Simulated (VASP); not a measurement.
Level of theory: HSE06 screened hybrid, VASP's PBE PAW potentials (set 64) (plane waves; VASP).

VASP ran on this input.

KPOINTS:
```
Automatic mesh
0
Gamma
1 1 1
0 0 0
```

POSCAR:
```
B31N31Si
1
    7.2488848260     0.0000000000     0.0000000000
    0.0000000000     7.2488848260     0.0000000000
    0.0000000000     0.0000000000     7.2488848260
B N Si
31 31 1
Direct
  0.5034745545   0.0041795989   0.0036254062
  0.7523220699   0.2492584893   0.9990605907
  0.7554268148   0.9996960226   0.2498341350
  0.0036779789   0.0019985436   0.0011930354
  0.2545767030   0.2530963718   0.0036280528
  0.4996599051   0.5019704231   0.9990466105
  0.7535421032   0.7521580889   0.9978959731
  0.2546481341   0.0042413193   0.2534228930
  0.7681482506   0.5173754861   0.2354806452
  0.5004737708   0.9976563065   0.5076290624
  0.7546123239   0.2335113103   0.4925805396
  0.7526931470   0.9990157640   0.7532438602
  0.0025843843   0.5031354501   0.9978719831
  0.2523920586   0.7533208976   0.0011941033
  0.0052331969   0.2494529891   0.2537968303
  0.2500694712   0.5051518841   0.2498986331
  0.4998237574   0.7547597229   0.2538662112
  0.0040190259   0.9979788278   0.5022353555
  0.2480074667   0.2501389067   0.5077235739
  0.4833813752   0.5036617908   0.4924814977
  0.7485826178   0.7499557412   0.5008083554
  0.2517794752   0.0014001658   0.7541975019
  0.5014423630   0.2512016704   0.7524770084
  0.7480780592   0.4977929374   0.7454135969
  0.0040620404   0.7536796273   0.2491340230
  0.0004513236   0.4983147847   0.5007989716
  0.2483275224   0.7537200938   0.5022822339
  0.9994321892   0.2500861897   0.7502144140
  0.2493003647   0.5023322624   0.7533712869
  0.5004630088   0.7490330825   0.7501332462
  0.0006024940   0.7502460140   0.7506220089
  0.6357056836   0.1251294742   0.1240557736
  0.8766686468   0.3761337590   0.1276992455
  0.8862162991   0.1182949401   0.3761101288
  0.1295305706   0.1274988272   0.1273834458
  0.3755280004   0.3853967627   0.1240451003
  0.6265299541   0.6259964762   0.1278859935
  0.8785617997   0.8745233878   0.1247197390
  0.3740153557   0.1236080545   0.3903468700
  0.8749060262   0.6244348954   0.3753584350
  0.6263165972   0.1209872044   0.6305531072
  0.8727295664   0.3726682831   0.6202916446
  0.8783552279   0.1259409476   0.8760768301
  0.1249097550   0.6282163008   0.1247042003
  0.3779154124   0.8790985724   0.1273904415
  0.1270692422   0.3762723602   0.3768692809
  0.3684704807   0.6359599335   0.3761863182
  0.6266273554   0.8766461138   0.3768635372
  0.1247660389   0.1246205655   0.6298398466
  0.3710153799   0.3760102716   0.6309464544
  0.6229394747   0.6222632220   0.6202676706
  0.8758839694   0.8737517208   0.6265003040
  0.3776122441   0.1272217482   0.8784210288
  0.6263680075   0.3759949962   0.8753574626
  0.8749393416   0.6245728785   0.8738014893
  0.1260456833   0.8757450238   0.3775409902
  0.1240970346   0.6255651104   0.6265470841
  0.3750340830   0.8744583173   0.6298478967
  0.1239148106   0.3762980429   0.8768803294
  0.3763145891   0.6280376976   0.8761209867
  0.6266445611   0.8735802583   0.8768120516
  0.1264904867   0.8761287381   0.8771657060
  0.5412063717   0.2915003534   0.3092409681
```

INCAR:
```
SYSTEM = B31N31Si
PREC = Normal
ENCUT = 400
EDIFF = 1E-5
NELM = 50
ALGO = Normal
LREAL = Auto
LASPH = .TRUE.
ISMEAR = 0
SIGMA = 0.05
GGA = PE
LWAVE = .FALSE.
LCHARG = .FALSE.
NELMIN = 4
ISYM = 0
HFSCREEN = 0.2
AEXX = 0.25
LHFCALC = .TRUE.
PRECFOCK = Fast
ISIF = 0
```

POTCAR, in this order: B N Si (PBE.64 set). Program: vasp_gam. Read from the step before: WAVECAR.

The resulting files:

OSZICAR:
```
       N       E                     dE             d eps       ncg     rms          rms(c)
DAV:   1    -0.630407766687E+03   -0.63041E+03   -0.77695E+00   316   0.838E+00    0.363E+00
DAV:   2    -0.630444110800E+03   -0.36344E-01   -0.12908E-01   360   0.904E-01    0.253E+00
DAV:   3    -0.630424326213E+03    0.19785E-01   -0.13073E-02   368   0.334E-01    0.148E+00
DAV:   4    -0.630419204752E+03    0.51215E-02   -0.73326E-03   368   0.216E-01    0.846E-01
DAV:   5    -0.630417909832E+03    0.12949E-02   -0.12622E-03   362   0.935E-02    0.482E-01
DAV:   6    -0.630417476492E+03    0.43334E-03   -0.31077E-04   354   0.525E-02    0.269E-01
DAV:   7    -0.630417352642E+03    0.12385E-03   -0.10437E-04   346   0.305E-02    0.150E-01
DAV:   8    -0.630417316901E+03    0.35741E-04   -0.19295E-05   232   0.143E-02    0.857E-02
DAV:   9    -0.630417306063E+03    0.10838E-04   -0.75292E-06   210   0.948E-03    0.479E-02
DAV:  10    -0.630417303231E+03    0.28321E-05   -0.22606E-06   202   0.481E-03
   1 F= -.63041730E+03 E0= -.63041730E+03  d E =-.145143E-13
```

File OUTCAR:
```
------------------------ aborting loop because EDIFF is reached ----------------------------------------
  volume of cell :      380.90
      direct lattice vectors                 reciprocal lattice vectors
     7.248884826  0.000000000  0.000000000     0.137952254  0.000000000  0.000000000
     0.000000000  7.248884826  0.000000000     0.000000000  0.137952254  0.000000000
     0.000000000  0.000000000  7.248884826     0.000000000  0.000000000  0.137952254
  FREE ENERGIE OF THE ION-ELECTRON SYSTEM (eV)
  ---------------------------------------------------
  free  energy   TOTEN  =      -630.4173032308 eV

  energy  without entropy=     -630.4173032308  energy(sigma->0) =     -630.41730323

  exchange ACFDT corr.  =         0.00000000  see jH, gK, PRB 81, 115126
```
(Selected blocks of OUTCAR.)

The supercell is sampled at Γ alone, which is coarse: total energies, pressure and levels can be off, energies of defects by several tenths of an eV.

The cell is a supercell with a defect, built from BN (zinc blende): Si_N-vac_B. The label names the starting arrangement, silicon on a nitrogen site beside a boron vacancy. In the geometry run here, silicon has moved off that site and lies between the two empty sites, as in a split vacancy. The cell's shape comes from a PBE relaxation. The run is not spin-polarised, so no state with unpaired spins was tried.
